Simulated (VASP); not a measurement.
# Fe3Cl (Fm-3m) in VASP: a series of runs

Aim: see how the results for Fe3Cl move with the level of theory and the settings. Levels: PBE, RPBE. Tasks: relaxation of cell and atoms.

All numbers are computed with VASP 6.6.1; they aren't measurements. Logs are shortened: lines on timing, memory, paths and dates and some standing lists are left out, and cuts for length are marked.

**1. Starting point**

Symmetry: Fm-3m, No. 225, cubic system. Conventional cell: a = 6.854 Å, b = 6.854 Å, c = 6.854 Å, α = 90.00°, β = 90.00°, γ = 90.00°. Fe (site symmetry -43m) is surrounded by 4 Cl at 2.97 Å and 4 Fe at 2.97 Å. Around Fe (site symmetry m-3m) lie 8 Fe at 2.97 Å. Cl (site symmetry m-3m) is surrounded by 8 Fe at 2.97 Å.

The cell was built by a generator and needn't be a form met in nature.

**2. Relaxation of cell and atoms, PBE, collinear spin, ferromagnetic start**

INCAR reads:

```
PREC = Accurate
ENCUT = 600
EDIFF = 1E-7
ISMEAR = 0
SIGMA = 0.05
LREAL = F
LASPH = T
NELM = 100
ALGO = Normal
ISIF = 3
LWAVE = F
LCHARG = F
ISPIN = 2
MAGMOM = 3 3 3 0
LORBIT = 11
LMAXMIX = 4
GGA = PE
IBRION = 2
NSW = 60
EDIFFG = -0.02
```

KPOINTS reads:

```
regular mesh
0
Gamma
  7 7 7
```

POSCAR reads:

```
Fe3Cl
1.0
    0.0000000000      3.4270001000      3.4270001000
    3.4270001000      0.0000000000      3.4270001000
    3.4270001000      3.4270001000      0.0000000000
Fe Cl
3 1
Direct
    0.7500000000      0.7500000000      0.7500000000
    0.2500000000      0.2500000000      0.2500000000
    0.0000000000      0.0000000000      0.0000000000
    0.5000000000      0.5000000000      0.5000000000
```

Potentials or basis: VASP PAW PBE potentials, release 64 (Fe, Cl).

Command:

```
$ cat potpaw_PBE.64/Fe/POTCAR potpaw_PBE.64/Cl/POTCAR > POTCAR
$ mpirun -np 1 vasp_std > vasp.out
```

OUTCAR:

```text
PREC = Accurate
   ENCUT = 600
   EDIFF = 1E-7
   ISMEAR = 0
   LREAL = F
   LASPH = T
   NELM = 100
   ISIF = 3
   ISPIN = 2
   LORBIT = 11
   GGA = PE
   IBRION = 2
   NSW = 60
   EDIFFG = -0.02

 ion  position               nearest neighbor table
   1  0.750  0.750  0.750-   3 2.97   3 2.97   3 2.97   3 2.97
   2  0.250  0.250  0.250-   3 2.97   3 2.97   3 2.97   3 2.97
   3  0.000  0.000  0.000-   1 2.97   1 2.97   1 2.97   1 2.97   2 2.97   2 2.97   2 2.97   2 2.97

   4  0.500  0.500  0.500-

  LATTYP: Found a face centered cubic cell.
 ALAT       =     6.8540002000

  Lattice vectors:

 A1 = (   0.0000000000,   3.4270001000,   3.4270001000)
 A2 = (   3.4270001000,   0.0000000000,   3.4270001000)
 A3 = (   3.4270001000,   3.4270001000,   0.0000000000)

Analysis of symmetry for initial positions (statically):
=====================================================================
 Subroutine PRICEL returns:
 Original cell was already a primitive cell.

 Routine SETGRP: Setting up the symmetry group for a
 face centered cubic supercell.

 Subroutine GETGRP returns: Found 48 space group operations
 (whereof 48 operations were pure point group operations)
 out of a pool of 48 trial point group operations.

The static configuration has the point symmetry O_h .

Analysis of symmetry for dynamics (positions and initial velocities):
=====================================================================
 Subroutine PRICEL returns:
 Original cell was already a primitive cell.

 Routine SETGRP: Setting up the symmetry group for a
 face centered cubic supercell.

 Subroutine GETGRP returns: Found 48 space group operations
 (whereof 48 operations were pure point group operations)
 out of a pool of 48 trial point group operations.

The dynamic configuration has the point symmetry O_h .

Analysis of structural, dynamic, and magnetic symmetry:
=====================================================================
 Subroutine PRICEL returns:
 Original cell was already a primitive cell.

 Routine SETGRP: Setting up the symmetry group for a
 face centered cubic supercell.

 Subroutine GETGRP returns: Found 48 space group operations
 (whereof 48 operations were pure point group operations)
 out of a pool of 48 trial point group operations.

The overall configuration has the point symmetry O_h .

 Subroutine INISYM returns: Found 48 space group operations
 (whereof 48 operations are pure point group operations),
 and found     1 'primitive' translations

----------------------------------------------------------------------------------------

                                     Primitive cell

  volume of cell :      80.4956

  direct lattice vectors                    reciprocal lattice vectors
     0.000000000  3.427000100  3.427000100    -0.145900200  0.145900200  0.145900200
     3.427000100  0.000000000  3.427000100     0.145900200 -0.145900200  0.145900200
     3.427000100  3.427000100  0.000000000     0.145900200  0.145900200 -0.145900200

  length of vectors
     4.846510020  4.846510020  4.846510020     0.252706559  0.252706559  0.252706559

  position of ions in fractional coordinates (direct lattice)
     0.750000000  0.750000000  0.750000000
     0.250000000  0.250000000  0.250000000
     0.000000000  0.000000000  0.000000000
     0.500000000  0.500000000  0.500000000

  ion indices of the primitive-cell ions
   primitive index   ion index
                 1           1
                 2           2
                 3           3
                 4           4

----------------------------------------------------------------------------------------

 KPOINTS: regular mesh

Automatic generation of k-mesh.
 Grid dimensions read from file:
 generate k-points for:    7    7    7

 Generating k-lattice:

  Cartesian coordinates                     Fractional coordinates (reciprocal lattice)
    -0.020842886  0.020842886  0.020842886     0.142857143  0.000000000  0.000000000
     0.020842886 -0.020842886  0.020842886     0.000000000  0.142857143  0.000000000
     0.020842886  0.020842886 -0.020842886     0.000000000  0.000000000  0.142857143

  Length of vectors
     0.036100937  0.036100937  0.036100937

  Shift w.r.t. Gamma in fractional coordinates (k-lattice)
     0.000000000  0.000000000  0.000000000

 Subroutine IBZKPT returns following result:
 ===========================================

 Found     20 irreducible k-points:

 Following reciprocal coordinates:
            Coordinates               Weight
  0.000000  0.000000  0.000000      1.000000
  0.142857  0.000000  0.000000      8.000000
  0.285714  0.000000  0.000000      8.000000
  0.428571  0.000000  0.000000      8.000000
  0.142857  0.142857  0.000000      6.000000
  0.285714  0.142857  0.000000     24.000000
[... 12 lines left out ...]
 -0.428571  0.428571  0.142857     24.000000
 -0.285714  0.428571  0.142857     24.000000
   k-points           NKPTS =     20   k-points in BZ     NKDIM =     20   number of bands    NBANDS=     24
   number of dos      NEDOS =    301   number of ions     NIONS =      4
   total plane-waves  NPLWV =  64000
   dimension x,y,z NGX =    40 NGY =   40 NGZ =   40
   dimension x,y,z NGXF=    80 NGYF=   80 NGZF=   80
   ions per type =               3   1
   NGX,Y,Z   is equivalent  to a cutoff of  13.72, 13.72, 13.72 a.u.
   NGXF,Y,Z  is equivalent  to a cutoff of  27.44, 27.44, 27.44 a.u.
 SYSTEM =  unknown system
   PREC   = accura    normal or accurate (medium, high low for compatibility)
   ISTART =      0    job   : 0-new  1-cont  2-samecut
   ICHARG =      2    charge: 1-file 2-atom 10-const
   ISPIN  =      2    spin polarized calculation?
   LNONCOLLINEAR =      F non collinear calculations
   LSORBIT =      F    spin-orbit coupling
   LASPH  =      T    aspherical Exc in radial PAW
   ENCUT  =  600.0 eV  44.10 Ry    6.64 a.u.   9.68  9.68  9.68*2*pi/ulx,y,z
   NELM   =    100;   NELMIN=  2; NELMDL= -5     # of ELM steps
   EDIFF  = 0.1E-06   stopping-criterion for ELM
   LREAL  =      F    real-space projection
   EDIFFG = -.2E-01   stopping-criterion for IOM
   NSW    =     60    number of steps for IOM
   IBRION =      2    ionic relax: 0-MD 1-quasi-New 2-CG
   NFREE  =      1    steps in history (QN), initial steepest desc. (CG)
   ISIF   =      3    stress and relaxation
   ISYM   =      2    0-nonsym 1-usesym 2-fastsym
   POTIM  = 0.5000    time-step for ionic-motion
   TEBEG  =    0.0;   TEEND  =   0.0 temperature during run
   PSTRESS=    0.0 pullay stress
   NELECT =      31.0000    total number of electrons
   NUPDOWN=      -1.0000    fix difference up-down
   EMIN   =  10.00;   EMAX   =-10.00  energy-range for DOS
   EFERMI =   0.00;   METHOD = LEGACY
   ISMEAR =     0;   SIGMA  =   0.05  broadening in eV -4-tet -1-fermi 0-gaus
   EFERMI_NEDOS =   21; number of points for ismear=-14 and -15
   IALGO  =     38    algorithm
   IMIX   =      4    mixing-type and parameters
     AMIX     =   0.40;   BMIX     =  1.00
     AMIX_MAG =   1.60;   BMIX_MAG =  1.00
  volume/ion in A,a.u.               =      20.12       135.80
  Fermi-wavevector in a.u.,A,eV,Ry     =   1.191072  2.250799 19.301933  1.418652
  Thomas-Fermi vector in A             =   2.327142
   LORBIT       =     11    0 simple, 1 ext, 2 COOP (PROOUT), +10 PAW based schemes
   GGA     = PE    functional components
   LHFCALC =     F    Hartree Fock is set to
   AEXX    =    0.0000 exact exchange contribution
   IVDW    =     0    specifies the selected vdW correction
   LEPSILON=     F    determine dielectric tensor
   LRPA    =     F    only Hartree local field effects (RPA)
 conjugate gradient relaxation of ions
 spin polarized calculation
 Gauss-broadening in eV      SIGMA  =   0.05
  energy-cutoff  :      600.00
  volume of cell :       80.50
 maximum number of plane-waves:      2733
   NGX = 19   NGY = 19   NGZ = 19

--------------------------------------- Ionic step        1  -------------------------------------------

 number of electron      31.0000006 magnetization       8.8604051

 Free energy of the ion-electron system (eV)
  ---------------------------------------------------
  ext. energy  EPLUGINS =         0.00000000
  ---------------------------------------------------
  free energy    TOTEN  =       -21.79433384 eV

  energy without entropy =      -21.78662320  energy(sigma->0) =      -21.79047852

 E-fermi :   3.1346     XC(G=0): -10.0701

 val. band max:        3.1340992095   @ k =   0.4286   0.2857   0.0000
 cond. band min:       3.1357205168   @ k =  -0.4286   0.4286   0.0000
 fundamental gap:      0.0016213073
 Fermi energy:         3.1345605920

 spin component 1

 k-point     1 :       0.0000    0.0000    0.0000
  band No.  band energies     occupation
      1     -13.2239      1.00000
      2      -1.9135      1.00000
      3      -1.9135      1.00000
      4      -1.9135      1.00000
      5      -1.2741      1.00000
      6      -0.2599      1.00000
[... 1221 lines left out ...]
  energy  without entropy=      -23.7292992486  energy(sigma->0) =      -23.73115847

--------------------------------------- Ionic step        5  -------------------------------------------

 number of electron      31.0000005 magnetization       8.1267613

 Free energy of the ion-electron system (eV)
  ---------------------------------------------------
  ext. energy  EPLUGINS =         0.00000000
  ---------------------------------------------------
  free energy    TOTEN  =       -23.73316781 eV

  energy without entropy =      -23.72924510  energy(sigma->0) =      -23.73120645

 E-fermi :   6.5873     XC(G=0): -12.1068

 val. band max:        6.5743194575   @ k =   0.4286   0.4286   0.0000
 cond. band min:       6.5946960967   @ k =   0.2857   0.1429   0.0000
 fundamental gap:      0.0203766391
 Fermi energy:         6.5873496298

 spin component 1

 k-point     1 :       0.0000    0.0000    0.0000
  band No.  band energies     occupation
      1     -11.7216      1.00000
      2      -0.3281      1.00000
      3      -0.3281      1.00000
      4      -0.3281      1.00000
      5       2.0189      1.00000
      6       2.4319      1.00000
[... 1103 lines left out ...]
  FREE ENERGIE OF THE ION-ELECTRON SYSTEM (eV)
  ---------------------------------------------------
  free  energy   TOTEN  =       -23.7331678066 eV

  energy  without entropy=      -23.7292450999  energy(sigma->0) =      -23.73120645

 reached required accuracy - stopping structural energy minimisation

 total charge

# of ion       s       p       d       tot
------------------------------------------
    1        0.381   0.321   6.274   6.976
    2        0.381   0.321   6.274   6.976
    3        0.453   0.361   6.232   7.046
    4        1.655   3.302   0.000   4.957
--------------------------------------------------
tot          2.869   4.306  18.779  25.954

 magnetization (x)

# of ion       s       p       d       tot
------------------------------------------
    1       -0.016  -0.023   2.682   2.643
    2       -0.016  -0.023   2.682   2.643
    3       -0.029  -0.035   2.785   2.721
    4        0.010   0.154   0.000   0.165
--------------------------------------------------
tot         -0.051   0.074   8.149   8.172
```

Run time: 4.3 min. Hardware: 1 thread of Intel Xeon 6975P-C (Granite Rapids), shared host; peak memory 0.32 GiB.

What came out:

- Free energy: -23.7332 eV
- Relaxed volume: 13.35 Å³/atom
- Relaxed cell: a = 4.227 Å, b = 4.227 Å, c = 4.227 Å, α = 60.00°, β = 60.00°, γ = 60.00°
- Space group after relaxing (to 0.05 Å): Fm-3m (No. 225)
- Energy gained by relaxing: 484.7 meV/atom
- Ionic steps: 5
- Pressure after relaxing: -0.1 GPa
- Band gap on the k mesh: none (metal or under the smearing width)
- Net moment: 8.13 μB per cell
- Site moments: Fe +2.64, +2.72; Cl +0.17 μB
- Valence electrons inside the program's atomic spheres: Fe 6.98, 7.05; Cl 4.96

Step by step:
```csv
step,energy change (eV),largest force (eV/Å),pressure (GPa),volume (Å³)
1,0.0000,0.0000,-16.05,80.50
2,-1.7674,0.0000,-7.86,59.22
3,-1.9383,0.0000,-0.61,53.64
4,-1.9387,0.0000,0.35,53.17
5,-1.9388,0.0000,-0.13,53.42
```

Final structure:
```yaml
crystal:
  lattice:
    - [0.00000, 2.98914, 2.98914]
    - [2.98914, 0.00000, 2.98914]
    - [2.98914, 2.98914, 0.00000]
  atoms:
    - { symbol: Fe, position: [0.75000, 0.75000, 0.75000] }
    - { symbol: Fe, position: [0.25000, 0.25000, 0.25000] }
    - { symbol: Fe, position: [0.00000, 0.00000, 0.00000] }
    - { symbol: Cl, position: [0.50000, 0.50000, 0.50000] }
```

Levels at points of the mesh, in eV from the Fermi level:
Spin up:
```csv
k point,band 16,band 17,band 18,band 19,band 20,band 21,band 22,band 23,band 24
"(0.00, 0.00, 0.00)",-1.36,-1.36,-1.28,-1.28,-1.28,4.35,4.35,4.35,7.39
```
Spin down:
| k point | band 7 | band 8 | band 9 | band 10 | band 11 | band 12 | band 13 | band 14 | band 15 | band 16 |
| --- | --- | --- | --- | --- | --- | --- | --- | --- | --- | --- |
| (0.00, 0.00, 0.00) | -2.06 | -1.13 | -1.12 | -1.12 | 0.62 | 0.62 | 0.62 | 0.85 | 0.85 | 0.85 |

Caveat: the volume moved by over 15 % at a fixed basis, so the end points are rough; semilocal functionals often make such compounds metallic where correlation or magnetic order opens a gap, which also shifts bond lengths; only a ferromagnetic start was run, and an antiferromagnetic order may lie lower in energy.

**3. Relaxation of cell and atoms, RPBE, collinear spin, ferromagnetic start**

INCAR reads:

```
PREC     = Accurate       # precision mode
ENCUT    = 600            # plane-wave cutoff, eV
EDIFF    = 1E-6           # SCF threshold, eV
ISMEAR   = 0              # smearing method
SIGMA    = 0.05           # smearing width, eV
LREAL    = F              # projectors in reciprocal space
LASPH    = T              # aspherical terms in the spheres
NELM     = 150            # most SCF steps
ALGO     = Normal         # electronic algorithm
ISIF     = 3              # what is computed and relaxed
LWAVE    = F              # write WAVECAR
LCHARG   = F              # write CHGCAR
ISPIN    = 2              # spin polarisation
MAGMOM   = 3 3 3 0        # initial moments
LORBIT   = 11             # projections on sites
LMAXMIX  = 4              # l up to which the mixer works
GGA      = RP             # functional
IBRION   = 2              # ionic algorithm
NSW      = 60             # ionic steps
EDIFFG   = -0.02          # ionic threshold
```

KPOINTS reads:

```
Automatic mesh
0
Gamma
  7 7 7
```

POSCAR is that of step 2.

Potentials or basis: VASP PAW PBE potentials, release 64 (Fe, Cl).

Command:

```
$ cat potpaw_PBE.64/Fe/POTCAR potpaw_PBE.64/Cl/POTCAR > POTCAR
$ mpirun -np 1 vasp_std > vasp.out
```

Wall time 3.5 min (1 thread of Intel Xeon 6975P-C (Granite Rapids), shared host); peak memory 0.33 GiB.

The run converged. Its results:

```yaml
Free_energy: -22.0401 eV
Relaxed_volume: 13.91 Å³/atom
Relaxed_cell: a = 4.286 Å, b = 4.286 Å, c = 4.286 Å, α = 60.00°, β = 60.00°, γ = 60.00°
Space_group_after_relaxing_to_0.05_Å: Fm-3m (No. 225)
Energy_gained_by_relaxing: 351.6 meV/atom
Ionic_steps: 5
Pressure_after_relaxing: 0.1 GPa
Band_gap_on_the_k_mesh: none (metal or under the smearing width)
Net_moment: 8.16 μB per cell
Site_moments: Fe +2.70, +2.73; Cl +0.15 μB
Valence_electrons_inside_the_program's_atomic_spheres: Fe 6.90, 6.98; Cl 4.98
```

The path:
| step | energy change (eV) | largest force (eV/Å) | pressure (GPa) | volume (Å³) |
| --- | --- | --- | --- | --- |
| 1 | 0.0000 | 0.0000 | -13.47 | 80.50 |
| 2 | -1.2485 | 0.0000 | -6.60 | 62.35 |
| 3 | -1.3982 | 0.0000 | -1.96 | 56.94 |
| 4 | -1.4040 | 0.0000 | 1.06 | 55.00 |
| 5 | -1.4063 | 0.0000 | 0.06 | 55.66 |

Final structure:
```yaml
crystal:
  lattice:
    - [0.00000, 3.03043, 3.03043]
    - [3.03043, 0.00000, 3.03043]
    - [3.03043, 3.03043, 0.00000]
  atoms:
    - { symbol: Fe, position: [0.75000, 0.75000, 0.75000] }
    - { symbol: Fe, position: [0.25000, 0.25000, 0.25000] }
    - { symbol: Fe, position: [0.00000, 0.00000, 0.00000] }
    - { symbol: Cl, position: [0.50000, 0.50000, 0.50000] }
```

Levels at points of the mesh, in eV from the Fermi level:
Spin up:
```
           k point  band 17  band 18  band 19  band 20  band 21  band 22  band 23  band 24
(0.00, 0.00, 0.00)    -1.53    -1.45    -1.45    -1.45     4.24     4.24     4.24     7.16
```
Spin down:
| k point | band 9 | band 10 | band 11 | band 12 | band 13 | band 14 |
| --- | --- | --- | --- | --- | --- | --- |
| (0.00, 0.00, 0.00) | -1.08 | -1.08 | 0.55 | 0.55 | 0.55 | 0.85 |

Caveat: the volume moved by over 15 % at a fixed basis, so the end points are rough; the PAW data sets were made with another functional, which shifts forces and pressure a little; semilocal functionals often make such compounds metallic where correlation or magnetic order opens a gap, which also shifts bond lengths; only a ferromagnetic start was run, and an antiferromagnetic order may lie lower in energy.
